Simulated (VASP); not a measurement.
H on one of the two inequivalent O sites in a 96-atom supercell of HfO₂ (space group P2_1/c). All values below come from PBE GGA, VASP's PBE PAW potentials (set 64) (plane waves; VASP). Settings: PREC = Normal, LREAL = Auto, EDIFF = 1E-5, 400 eV cut-off, 1×1×1 Γ-centred mesh, Gaussian smearing of 0.050 eV, potentials Hf O H.

The supercell is sampled at Γ alone, which is coarse: total energies, pressure and levels can be off, energies of defects by several tenths of an eV. Unless said otherwise, spin-orbit coupling is left out, though it shifts the bands of the heavy elements here.

The cell is small, and no image-charge or alignment corrections are applied, so charged states are rough. Cells without a magnetic element ran without spin where the electron count is even or the host is a metal, so triplet states are missed.

| charge q | E(defect, q) − E(host) (eV) |
|---|---|
| +1 | 0.301 |
| 0 | 7.493 |

In the host supercell the valence-band maximum lies at 3.293 eV and the gap is 3.96 eV.

### Question
With the elements' solids or diatomic molecules as reservoirs (μ(H) = -3.380 eV, μ(O) = -4.944 eV), what is the formation energy of the neutral defect?

### Answer
E_f = 7.493 − (-3.380) + (-4.944) = 5.93 eV. (PBE overbinds O₂, which shifts this value.)

### Question
Which of these charge states are stable as the Fermi level moves from the valence to the conduction band, and where are the transition levels above the valence-band maximum?

### Answer
With E_f(q) = E(q) − E(host) + q(E_VBM + E_F) + const, the lowest state runs +1 → 0, with ε(+1/0) = 3.90 eV. This is so close to the conduction-band edge (3.96 eV) that the errors of the Γ-only, uncorrected cell leave open whether the neutral state is stable anywhere in the gap. Negative states are not part of this set.

Runs of the series that failed, ran out of time, didn't relax or are held back are left out.

The neutral defect ran spin-polarised with one unpaired electron; the +1 state and the host ran without spin.
